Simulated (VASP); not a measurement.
Level of theory: r2SCAN meta-GGA, VASP's PBE PAW potentials (set 64) (plane waves; VASP 6.6.1).

VASP ran on this input.

### KPOINTS
```
Automatic mesh
0
gamma
  16 16 16
0 0 0
```

**POSCAR**
```
Fe
1
   -1.4262176054     1.4262176054     1.4262176054
    1.4262176054    -1.4262176054     1.4262176054
    1.4262176054     1.4262176054    -1.4262176054
Fe
1
Direct
  0.0000000000   0.0000000000   0.0000000000
```

**INCAR**
```
ALGO = Normal
EDIFF = 1E-7
EDIFFG = -0.01
ENCUT = 480
IBRION = 2
ISIF = 3
ISMEAR = 1
ISPIN = 2
LASPH = T
LCHARG = F
LMAXMIX = 4
LMIXTAU = T
LORBIT = 10
LREAL = F
LWAVE = F
MAGMOM = 2.7
METAGGA = R2SCAN
NELM = 100
NSW = 40
PREC = Accurate
PSTRESS = 10
SIGMA = 0.1
SYSTEM = Fe
```

POTCAR, in this order: Fe (PBE.64 set). Program: vasp_std.

Problem. What does the run give for the energy per atom (σ→0), cell moment, pressure, band gap (on the k-mesh)?

Solution. 
- energy per atom (σ→0) = -14.357 eV/atom
- cell moment = 2.59 μB
- band gap (on the k-mesh) = none (metal, semimetal or under 0.01 eV)
- pressure = 1.04 GPa

**OSZICAR**
```
...
DAV:  12    -0.143568263983E+02    0.52228E-05   -0.11038E-05  5422   0.386E-02    0.802E-02
DAV:  13    -0.143568273125E+02   -0.91421E-06   -0.42213E-05  5735   0.985E-02    0.333E-02
DAV:  14    -0.143568164345E+02    0.10878E-04   -0.25550E-05  5568   0.739E-02    0.637E-03
DAV:  15    -0.143568167598E+02   -0.32535E-06   -0.29270E-07  5369   0.799E-03    0.217E-03
DAV:  16    -0.143568169682E+02   -0.20838E-06   -0.16277E-08  2652   0.170E-03    0.150E-03
DAV:  17    -0.143568171056E+02   -0.13740E-06   -0.68621E-08  2628   0.320E-03    0.329E-04
DAV:  18    -0.143568171212E+02   -0.15567E-07   -0.21019E-09  2620   0.647E-04
   1 F= -.14284389E+02 E0= -.14284419E+02  d E =-.142844E+02  mag=     2.5912
```

The compound is Fe in the bcc structure. It was relaxed first under an external pressure of 1 GPa.
